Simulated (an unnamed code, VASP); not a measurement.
**Cross-check of Sb (antimonene bilayer, AA') between VASP and the unnamed code**

Wanted: the spread between two codes on one cell, functional and k mesh. The cell is taken from a series of runs on this material, whose earlier steps may have relaxed, scaled, displaced or heated it; both programs get it as it stands.

Method: plane waves, with VASP 6.6.1 beside it; PBEsol with D3(BJ), in the unnamed code.

## (1) Set-up

The cell holds 4 atoms: 4 Sb. Its edges and angles: a = 3.996 Å, b = 3.996 Å, c = 25.152 Å, α = 90.0°, β = 90.0°, γ = 120.0°. Vacuum lies along c.

Coordinates:

```cif
data_structure
_symmetry_space_group_name_H-M 'P 1'
_symmetry_Int_Tables_number 1
_cell_length_a 3.9962
_cell_length_b 3.9962
_cell_length_c 25.1524
_cell_angle_alpha 90.000
_cell_angle_beta 90.000
_cell_angle_gamma 120.000
_cell_volume 347.86
loop_
_atom_site_label
_atom_site_type_symbol
_atom_site_fract_x
_atom_site_fract_y
_atom_site_fract_z
_atom_site_occupancy
Sb1 Sb 0.66667 0.33333 0.35782 1
Sb2 Sb 0.33333 0.66667 0.42347 1
Sb3 Sb 0.33333 0.66667 0.57653 1
Sb4 Sb 0.66667 0.33333 0.64218 1
```

## (2) VASP: single point, PBEsol with D3(BJ)

A single point takes one fixed geometry, so differences don't come from the geometry; what else differs is listed under the comparison.

Lines of VASP's logs that name or quote its potential files are left out.

The input, INCAR:

```
SYSTEM = Sb
PREC = Accurate
ENCUT = 400
EDIFF = 1E-06
NELM = 120
ISMEAR = -1
SIGMA = 0.02585
LREAL = .FALSE.
ALGO = Normal
GGA = PS
IVDW = 12
NBANDS = 16
LORBIT = 11
LWAVE = .FALSE.
LCHARG = .FALSE.
ISIF = 2
LDIPOL = .TRUE.
IDIPOL = 3
DIPOL = 0.5 0.5 0.5
LVHAR = .TRUE.
LASPH = .TRUE.
GGA_COMPAT = .FALSE.
EFERMI = MIDGAP
NELMDL = -8
```

The input, POSCAR:

```
Sb
1.0
    3.9962149962      0.0000000000      0.0000000000
   -1.9981074981      3.4608237057      0.0000000000
    0.0000000000      0.0000000000     25.1523562133
Sb
4
Direct
    0.6666666667      0.3333333333      0.3578193599
    0.3333333334      0.6666666666      0.4234728103
    0.3333333334      0.6666666666      0.5765271897
    0.6666666667      0.3333333333      0.6421806401
```

The input, KPOINTS:

```
Automatic mesh
0
Gamma
12 12 1
0 0 0
```

Potentials, in the order of the species: Sb (PBE family, release 64).

The run is started by

```console
$ mpirun -np 1 vasp_std
```

Numbers of over 12 decimals in the logs are rounded to 6 here.

What it wrote:

```text
[banner, memory and clock lines left out]
running    1 mpi-ranks, on    1 nodes
 distrk:  each k-point on    1 cores,    1 groups
 distr:  one band on    1 cores,    1 groups

 POSCAR found type information on POSCAR Sb
 POSCAR found :  1 types and       4 ions
|                                                                             |
|               ----> ADVICE to this user running VASP <----                  |
|                                                                             |
|     You enforced a specific xc type in the INCAR file but a different       |
|     [... a line on the potential file left out ...]
|     I HOPE YOU KNOW WHAT YOU ARE DOING!                                     |
|                                                                             |

 LDA part: xc-table for (Slater+PW92), standard interpolation
 POSCAR, INCAR and KPOINTS ok, starting setup
 FFT: planning ... GRIDC
 FFT: planning ... GRID_SOFT
 FFT: planning ... GRID
 WAVECAR not read
 entering main loop
       N       E                     dE             d eps       ncg     rms          rms(c)
DAV:   1     0.101994890571E+03    0.10199E+03   -0.51839E+03   608   0.704E+02
DAV:   2    -0.845145283991E+01   -0.11045E+03   -0.10607E+03   864   0.133E+02
DAV:   3    -0.173811415168E+02   -0.89297E+01   -0.88963E+01   872   0.450E+01
DAV:   4    -0.175843094956E+02   -0.20317E+00   -0.20304E+00   840   0.821E+00
DAV:   5    -0.175901489197E+02   -0.58394E-02   -0.58394E-02   912   0.146E+00
DAV:   6    -0.175902151025E+02   -0.66183E-04   -0.66183E-04   880   0.125E-01
DAV:   7    -0.175902187897E+02   -0.36872E-05   -0.36872E-05   968   0.272E-02
DAV:   8    -0.175902189076E+02   -0.11781E-06   -0.11772E-06   744   0.341E-03    0.430E+00
DAV:   9    -0.175011810315E+02    0.89038E-01   -0.42251E-02   704   0.894E-01    0.264E+00
DAV:  10    -0.174504182849E+02    0.50763E-01   -0.10087E-01   760   0.144E+00    0.148E-01
DAV:  11    -0.174512626440E+02   -0.84436E-03   -0.49250E-03   680   0.380E-01    0.603E-02
DAV:  12    -0.174513013664E+02   -0.38722E-04   -0.47003E-04   872   0.122E-01    0.273E-02
DAV:  13    -0.174513226588E+02   -0.21292E-04   -0.87451E-05   792   0.413E-02    0.165E-02
DAV:  14    -0.174513188380E+02    0.38209E-05   -0.11433E-04   776   0.412E-02    0.898E-03
DAV:  15    -0.174514313463E+02   -0.11251E-03   -0.22275E-05   704   0.185E-02    0.398E-03
DAV:  16    -0.174514811878E+02   -0.49842E-04   -0.54553E-06   720   0.812E-03    0.245E-03
DAV:  17    -0.174515093286E+02   -0.28141E-04   -0.46321E-06   744   0.794E-03    0.186E-03
DAV:  18    -0.174515243183E+02   -0.14990E-04   -0.15529E-06   624   0.351E-03    0.808E-04
DAV:  19    -0.174515312637E+02   -0.69455E-05   -0.27329E-07   632   0.140E-03    0.526E-04
DAV:  20    -0.174515356900E+02   -0.44263E-05   -0.58622E-07   600   0.158E-03    0.392E-04
DAV:  21    -0.174515424964E+02   -0.68063E-05   -0.33846E-07   528   0.115E-03    0.101E-04
DAV:  22    -0.174515440540E+02   -0.15576E-05   -0.76323E-08   552   0.527E-04    0.900E-05
DAV:  23    -0.174515447291E+02   -0.67508E-06   -0.34755E-08   472   0.345E-04
   1 F= -.18546572E+02 E0= -.18546572E+02  d E =-.869996E-07
```

Hardware: 1 MPI rank of Intel Xeon Platinum 8488C (Sapphire Rapids), shared host.

From OUTCAR (step 2):

```text
ion  position               nearest neighbor table
   1  0.667  0.333  0.358-   2 2.84   2 2.84   2 2.84
   2  0.333  0.667  0.423-   1 2.84   1 2.84   1 2.84
   3  0.333  0.667  0.577-   4 2.84   4 2.84   4 2.84
   4  0.667  0.333  0.642-   3 2.84   3 2.84   3 2.84

  LATTYP: Found a hexagonal cell.
 ALAT       =     3.9962149962
 C/A-ratio  =     6.2940447992

 Subroutine GETGRP returns: Found 12 space group operations
 (whereof 12 operations were pure point group operations)

The static configuration has the point symmetry D_3h.

 Found     19 irreducible k-points:

   k-points           NKPTS =     19   k-points in BZ     NKDIM =     19   number of bands    NBANDS=     16

   dimension x,y,z NGX =    28 NGY =   28 NGZ =  168
   dimension x,y,z NGXF=    56 NGYF=   56 NGZF=  336

   ENCUT  =  400.0 eV  29.40 Ry    5.42 a.u.   6.52  6.52 41.02*2*pi/ulx,y,z

   NELECT =      20.0000    total number of electrons

 k-points in reciprocal lattice and weights: Automatic mesh
   0.00000000  0.00000000  0.00000000       0.007
   0.08333333 -0.00000000  0.00000000       0.042
   0.16666667 -0.00000000  0.00000000       0.042
   0.25000000  0.00000000  0.00000000       0.042
   0.33333333 -0.00000000  0.00000000       0.042
   0.41666667  0.00000000  0.00000000       0.042
   0.50000000  0.00000000  0.00000000       0.021
   0.08333333  0.08333333  0.00000000       0.042
   0.16666667  0.08333333  0.00000000       0.083
[...]
0.33333333  0.25000000  0.00000000       0.083
   0.33333333  0.33333333  0.00000000       0.014

 dipolmoment           0.000000      0.000000     -0.000000 electrons x Angstroem

 average (electrostatic) potential at core
       1 -92.8776       2 -92.8828       3 -92.8828       4 -92.8776

 E-fermi :  -0.3901

 k-point     1 :       0.0000    0.0000    0.0000
  band No.  band energies     occupation
    ...
      6      -1.0601      2.00000
      7      -0.7826      2.00000
      8      -0.7826      2.00000
      9      -0.7113      1.99999
     10      -0.7113      1.99999
     11       0.8523      0.00000
     12       1.3282      0.00000
     13       1.9974      0.00000
     14       1.9974      0.00000
     15       2.1423      0.00000
    ...

 k-point     2 :       0.0833   -0.0000    0.0000
  band No.  band energies     occupation
    ...
      6      -1.5971      2.00000
      7      -1.5352      2.00000
      8      -0.9786      2.00000
      9      -0.9593      2.00000
     10      -0.9076      2.00000
     11       1.3289      0.00000
     12       1.6506      0.00000
     13       1.9111      0.00000
     14       2.1698      0.00000
     15       2.2265      0.00000
    ...

 k-point     3 :       0.1667   -0.0000    0.0000
  band No.  band energies     occupation
    ...
      6      -2.7023      2.00000
      7      -2.1603      2.00000
      8      -1.4062      2.00000
      9      -1.3356      2.00000
     10      -0.9236      2.00000
     11       0.8139      0.00000
     12       1.1260      0.00000
     13       2.4744      0.00000
     14       2.5188      0.00000
     15       2.6919      0.00000
    ...

 Edisp (eV)   -1.09503

  Total       0.17187     0.17187     0.38644     0.00000     0.00000    -0.00000
  in kB       0.79159     0.79159     1.77987     0.00000     0.00000    -0.00000
  external pressure =        1.12 kB  Pullay stress =        0.00 kB

  energy-cutoff  :      400.00
  volume of cell :      347.86
      direct lattice vectors                 reciprocal lattice vectors
     3.996214996  0.000000000  0.000000000     0.250236787  0.144474276  0.000000000
    -1.998107498  3.460823706  0.000000000     0.000000000  0.288948552  0.000000000
     0.000000000  0.000000000 25.152356213     0.000000000  0.000000000  0.039757707

 POSITION                                       TOTAL-FORCE (eV/Angst)
 -----------------------------------------------------------------------------------
      1.99811      1.15361      9.00000        -0.000000      0.000000     -0.123356
      0.00000      2.30722     10.65134         0.000000      0.000000      0.122739
      0.00000      2.30722     14.50102        -0.000000     -0.000000     -0.122739
      1.99811      1.15361     16.15236        -0.000000      0.000000      0.123356
 -----------------------------------------------------------------------------------
    total drift:                               -0.000000      0.000000      0.000000

  FREE ENERGIE OF THE ION-ELECTRON SYSTEM (eV)
  ---------------------------------------------------
  free  energy   TOTEN  =       -18.5465716329 eV

  energy  without entropy=      -18.5465715459  energy(sigma->0) =      -18.54657159

 vacuum level on the upper side and lower side of the slab         3.945         3.945

 total charge
# of ion       s       p       d       tot
------------------------------------------
    1        1.213   1.184   0.030   2.427
    2        1.217   1.182   0.031   2.430
    3        1.217   1.182   0.031   2.430
    4        1.213   1.184   0.030   2.427
--------------------------------------------------
tot          4.859   4.731   0.123   9.713

[... 3 further parts left out ...]
```

## (3) the unnamed code: single point, PBEsol with D3(BJ)

The unnamed code runs on its PAW soft_1 files.

The same cell, functional, mesh and smearing now go to the unnamed code, which takes its cutoff from its data sets.

The input, input.yaml:

```yaml
crystal:
  lattice:
    - [3.9962149962, 0.0, 0.0]
    - [-1.9981074981, 3.4608237057, 0.0]
    - [0.0, 0.0, 25.1523562133]
  atoms:
    - { symbol: Sb, position: [0.6666666667, 0.3333333333, 0.3578193599] }
    - { symbol: Sb, position: [0.3333333333, 0.6666666667, 0.4234728103] }
    - { symbol: Sb, position: [0.3333333333, 0.6666666667, 0.5765271897] }
    - { symbol: Sb, position: [0.6666666667, 0.3333333333, 0.6421806401] }
kpoints:
  mp_grid: { grid: [12, 12, 1] }
  band_path:
    path: [[0, 0, 0], [0.5, 0, 0], [0.33333333, 0.33333333, 0], [0, 0, 0]]
    npoints: 16
hamiltonian:
  xc: pbesol
  dispersion: d3bj
  pseudopotentials: { kind: paw, paw: { folder: soft_1 }, xc_functional: pbe }
scf:
  occupations: { method: fermi_dirac, width: 0.02585 }
  convergence: { dr2_threshold: 1.0e-10 }
efield:
  axis: 3
  dipole_correction: true
  ramp_position: 0.97
  ramp_width: 0.06
  amplitude: 0
output:
  dos: { projected: true, e_range: [-6, 5] }
  bader: true
  write_potential: true
  write_density: true
  volumetric_format: npy
  elf: true
```

The run is started by

```console
$ dft run input.yaml --threads 4 --pin off --max-ram 6144MiB --backend cpu --events-out ev --progress --plain --runs-dir out
```

What it wrote:

```text
Engine: dft, x86_64-unknown-linux-gnu
Pseudopotentials: kind: paw
Pseudopotential: Sb, paw, valence charge 15, recommended cutoff 420 eV (normal), soft_1/Sb.paw
Functional definition: PBEsol
  exchange = pbesol_x
  correlation = pbesol_c
Crystal: 4 atoms, lattice volume = 347.862 Å³
Basis set: ecut = 420 eV, 6841 PW (Γ)
Bands: 36, of which v1, the nominal top of the filled ones, is band 30 counted from 1 (29 counted from 0)
Symmetry: 6 space group operations
k-points: 19 of 144 (time reversal used)
Non-local potential: Sb, projectors of the file, l = 0: 2, l = 1: 2, l = 2: 2, l = 3: 1
PAW form: soft (Blöchl's): semilocal exchange-correlation on the pseudo side does not see the compensation charge
PAW frozen core: Sb, regenerated for the run's functional, and the local potential with it (the file was generated under x = pbe(κ = 0.804, μ = 0.219515), c = pbe(β = 0.066725))
PAW one-centre angular grid: Sb, 590 points (default); XC on 64 Gauss nodes
Initial density: superposition of atomic densities (neutral atoms: chi_scale 0, normalization atom)
Initial wavefunctions: pseudopotential atomic-orbital guess
Functional: x = pbesol(κ = 0.804, μ = 0.123457), c = pbesol(β = 0.046)
iter 1 solved again at ethr=8.32e-4 eV; its pass at ethr=3.10e-3 eV (dr2=4.99e-1 eV) is discarded
SCF iter   1: F=—  HF=-25633.114453 eV  |F-HF|=—  |Δ(HF+E_count)|=         —  Δρ=1.14e-2  dr2=5.08e-1  ethr=8.32e-4  p=0.000 e·Å  D=5.10e-14 V/Å  ΔV_dip=-0.00 eV  dr2_dipole=1.22e-11  V_vac-E_F(+/−)=5.01/5.01 eV  ⟨swp⟩=1.0  Hψ=4260  notcnv=0
efield: sawtooth ramp at fractional position 0.9700 (set: `efield.ramp_position`, or a place that a band, a saddle search or an elastic batch's reference lends), width 0.0600; the density the first Hamiltonian is built on has a dipole p = 0.000 e·Å; the dipole correction subtracts the counter field D = 5.10e-14 V/Å, which shifts the + side's vacuum level by -0.00 eV against the − side's; the planar-averaged density in the ramp window peaks in size at 5.7e-8 e/Å³
preconditioner: auto → Resta (q_TF=auto, 2.036 Å⁻¹)  ε∞=2.4  [insulator: Δε(μ)=0.805 eV  Ē_g=7.547 eV  σ=0.026 eV  W_gap=1.00  n_scr=58 (ndim 8)  ℏωp=8.9 eV  f_vac=0.557  D(μ)=0.00/eV (n_scr^D=0)  ε∞_Penn≈2.4  vacuum switching on, ρ_ref=4.1e-3 e/Å³]
SCF iter   2: F=—  HF=-25633.028228 eV  |F-HF|=—  |Δ(HF+E_count)|=   8.62e-2  Δρ=6.30e-3  dr2=1.54e-1  ethr=8.32e-4  p=-0.000 e·Å  D=-1.69e-6 V/Å  ΔV_dip=0.00 eV  dr2_dipole=4.58e-11  V_vac-E_F(+/−)=4.69/4.69 eV  ⟨swp⟩=2.1  Hψ=804  notcnv=0
SCF iter   3: F=—  HF=-25633.003873 eV  |F-HF|=—  |Δ(HF+E_count)|=   2.44e-2  Δρ=1.14e-3  dr2=4.30e-2  ethr=2.56e-4  p=0.000 e·Å  D=3.91e-6 V/Å  ΔV_dip=-0.00 eV  dr2_dipole=1.03e-9  V_vac-E_F(+/−)=4.40/4.40 eV  ⟨swp⟩=3.0  Hψ=1045  notcnv=0
SCF iter   4: F=—  HF=-25633.000128 eV  |F-HF|=—  |Δ(HF+E_count)|=   3.74e-3  Δρ=6.34e-4  dr2=2.71e-3  ethr=7.16e-5  p=-0.000 e·Å  D=-2.87e-7 V/Å  ΔV_dip=0.00 eV  dr2_dipole=6.19e-10  V_vac-E_F(+/−)=4.31/4.31 eV  ⟨swp⟩=3.0  Hψ=955  notcnv=0
SCF iter   5: F=—  HF=-25633.000886 eV  |F-HF|=—  |Δ(HF+E_count)|=   7.58e-4  Δρ=1.25e-4  dr2=1.55e-4  ethr=4.52e-6  p=0.000 e·Å  D=9.47e-6 V/Å  ΔV_dip=-0.00 eV  dr2_dipole=1.56e-8  V_vac-E_F(+/−)=4.32/4.32 eV  ⟨swp⟩=2.0  Hψ=923  notcnv=0  defer=1
SCF iter   6: F=—  HF=-25633.000951 eV  |F-HF|=—  |Δ(HF+E_count)|=   6.54e-5  Δρ=3.80e-5  dr2=7.95e-6  ethr=2.58e-7  p=-0.000 e·Å  D=-3.89e-5 V/Å  ΔV_dip=0.00 eV  dr2_dipole=1.88e-7  V_vac-E_F(+/−)=4.30/4.30 eV  ⟨swp⟩=2.0  Hψ=871  notcnv=0  defer=1
SCF iter   7: F=—  HF=-25633.000958 eV  |F-HF|=—  |Δ(HF+E_count)|=   6.83e-6  Δρ=1.49e-5  dr2=4.83e-6  ethr=1.32e-8  p=0.000 e·Å  D=1.22e-4 V/Å  ΔV_dip=-0.00 eV  dr2_dipole=1.89e-6  V_vac-E_F(+/−)=4.30/4.30 eV  ⟨swp⟩=3.0  Hψ=1315  notcnv=0  defer=1
SCF iter   8: F=—  HF=-25633.000979 eV  |F-HF|=—  |Δ(HF+E_count)|=   2.11e-5  Δρ=1.77e-5  dr2=1.23e-5  ethr=8.05e-9  p=-0.000 e·Å  D=-2.12e-4 V/Å  ΔV_dip=0.01 eV  dr2_dipole=5.64e-6  V_vac-E_F(+/−)=4.30/4.30 eV  ⟨swp⟩=2.1  Hψ=822  notcnv=0  defer=1  recentre
SCF iter   9: F=—  HF=-25633.000978 eV  |F-HF|=—  |Δ(HF+E_count)|=   1.32e-6  Δρ=3.01e-6  dr2=3.50e-8  ethr=8.05e-9  p=0.000 e·Å  D=4.20e-6 V/Å  ΔV_dip=-0.00 eV  dr2_dipole=2.27e-9  V_vac-E_F(+/−)=4.30/4.30 eV  ⟨swp⟩=2.0  Hψ=773  notcnv=0  defer=1
SCF iter  10: F=—  HF=-25633.000978 eV  |F-HF|=—  |Δ(HF+E_count)|=   5.54e-8  Δρ=6.99e-7  dr2=2.15e-9  ethr=5.83e-11  p=0.000 e·Å  D=7.55e-7 V/Å  ΔV_dip=-0.00 eV  dr2_dipole=1.01e-12  V_vac-E_F(+/−)=4.30/4.30 eV  ⟨swp⟩=2.9  Hψ=1365  notcnv=0  defer=1
SCF iter  11: F=—  HF=-25633.000978 eV  |F-HF|=—  |Δ(HF+E_count)|=   4.63e-9  Δρ=1.66e-7  dr2=1.52e-10  ethr=3.58e-12  p=-0.000 e·Å  D=-2.31e-8 V/Å  ΔV_dip=0.00 eV  dr2_dipole=7.26e-15  V_vac-E_F(+/−)=4.30/4.30 eV  ⟨swp⟩=2.0  Hψ=873  notcnv=0  defer=1
SCF iter  12: F=-25633.000978 eV  HF=-25633.000978 eV  |F-HF|=6.55e-11  |Δ(HF+E_count)|=  1.89e-10  Δρ=6.35e-8  dr2=8.88e-11  ethr=1.00e-12  p=0.000 e·Å  D=9.64e-8 V/Å  ΔV_dip=-0.00 eV  dr2_dipole=2.37e-15  V_vac-E_F(+/−)=4.30/4.30 eV  ⟨swp⟩=3.4  Hψ=1539  notcnv=0
SCF 1 converged in 12 iterations: F = -25633.000978 eV  dr2 = 8.88e-11
  greatest PAW one-centre occupation: 0.996 electrons in one spin orbital (limit 2), on the Sb atom at site 3 (counted from 0), in its partial waves of l = 2
NSCF: frozen V_eff on 49 k-points
efield: sawtooth ramp at fractional position 0.9700 (kept from the solve that this one continues, or follows in the run), width 0.0600; the density the first Hamiltonian is built on has a dipole p = 0.000 e·Å; the dipole correction subtracts the counter field D = 9.64e-8 V/Å, which shifts the + side's vacuum level by -0.00 eV against the − side's; the planar-averaged density in the ramp window peaks in size at 6.0e-8 e/Å³
WARN: The output density's exchange-correlation potential varies sharply where the density is thin. Do not read a vacuum level from v_tot or v_xc, or from such a field of the output density. On a cell that repeats whose density bears no net charge and no dipole along the vacuum's axis use v_es (v_loc + v_h of the components); under efield.dipole_correction with no amplitude use v_es + v_field, which holds any externa [...]
SCF converged after 12 iterations
Free energy (F): -25633.000978 eV
Harris-Foulkes:  -25633.000978 eV  (|F-HF|=6.55e-11)
Internal energy: -25633.000978 eV  (E = F + TS)
E sigma→0 (E₀):  -25633.000978 eV
Entropy (-TS):   -0.000000 eV (-0.000 meV/atom)
Fermi energy:    0.684432 eV
Dipole field:    D = 0.000000 V/Å  (p = 0.000000 e·Å, saw-weighted, corrected)
Work function:   Φ+ = 4.2994 eV   Φ− = 4.2994 eV
Levels:          The Fermi level and band energies are counted from a zero that moves with the ramp; work functions are not
--- Per-component energies (eV) ---
  E_band       = -1219.561144
  E_kinetic    = 652.834610
  E_local      = -43109.773971  (includes V_loc(G=0)·N_el)
  E_nonlocal   = 1565.921615
  E_hartree    = 20731.274003
  E_xc         = -391.868513
  E_vxc        = -361.685206  (∫ρ·V_xc dr)
  E_paw        = -17870.926297  (= ΣΔE_a)
  E_vpaw       = -1429.407856  (= ΣTr[D̂ρ^β])
  E_aug_tail   = 0.000523  (compensation charges beyond the density's cutoff)
  E_efield     = 0.000000  (sawtooth field / dipole correction)
  E_vefield    = 0.000000  (∫n·V_field dr)
  E_ewald      = 12789.304846
  E_disp       = -1.095214  (pairwise vdW)
  E_core_change = 1.327420  (= ΣΔE_core)
  E_smearing   = -0.000000  (= −TS)
  E_closure    = 0.000000  (closes the sum)
  Σ components = -25633.000978   (vs F -25633.000978, Δ=0.00e0)
--- Band table (eV; the first three rows and the last of 19) ---
  k-point 0: bands = [... 26 lower, 0.2969, 0.2969, 0.3693, 0.3693, 1.9535, 2.4389, 3.0604, 3.0604, ... 2 higher]
  k-point 1: bands = [... 26 lower, -0.4508, 0.0778, 0.1018, 0.1739, 2.4128, 2.7346, 2.9784, 3.2297, ... 2 higher]
  k-point 2: bands = [... 26 lower, -1.1213, -0.3240, -0.2524, 0.1060, 1.8817, 2.2002, 3.5269, 3.5881, ... 2 higher]
  k-point 18: bands = [... 26 lower, -2.3442, -1.9188, -1.7323, -1.3780, 1.0966, 1.6623, 3.1908, 3.2423, ... 2 higher]
--- Bader charges: 4 sites ---
  site symbol  charge [e]  shift [e]
     0     Sb     -0.0021     0.0000
     1     Sb      0.0021     0.0000
     2     Sb      0.0021     0.0000
     3     Sb     -0.0021     0.0000
  estimated error of the sums over rays = 1.6e-4 e
```

It took 11 s on 4 threads of Intel Xeon 6975P-C (Granite Rapids), shared host; peak memory 0.98 GiB.

## (4) Comparison

Known differences besides the potentials themselves: the data sets hold 60 valence electrons in the unnamed code (on its PAW soft_1 files) and 20 in VASP; the cutoff is 420 eV in the unnamed code and 400 eV in VASP; the unnamed code makes its cores anew for this functional, VASP keeps those of its PBE data sets. Total energies have different zeros and are not compared.

Both answers:

```csv
quantity,unnamed code,VASP,difference
gap on the k mesh (eV),0.658,0.669,-0.012
```

A gap on the mesh is an upper bound, since the band edges may lie between its points. Where the cell holds vacuum, a pressure given here is an average over it and none of the material.

## (5) What came out

| Item | Value |
| --- | --- |
| difference in gap on the k mesh (single point, PBEsol with D3(BJ)) | -0.012 eV |

**Reading.** The difference in gap on the k mesh is -0.012 eV (single point, PBEsol with D3(BJ)), within the 0.08 eV picked in this series as the mark of a large difference. The data sets hold unlike numbers of valence electrons (60 in the unnamed code and 20 in VASP), so part of the differences may come from the potentials. How closely two codes agree says nothing of how well the functional describes the real material.

[Lines on the potential files, build, host, timing and source positions are cut from VASP's logs without a mark.]

[Logs are printed without paths, hosts, clocks, repeated set-up lines and the standing remarks that a program may print on its own settings, such as how far it seeks lower states.]

[Hosts, paths, dates, database ids (printed as entryN), source tags and the programs' standing remarks are cut or masked in the printed files.]

[VASP runs that did not converge can be left out without a line of their own.]
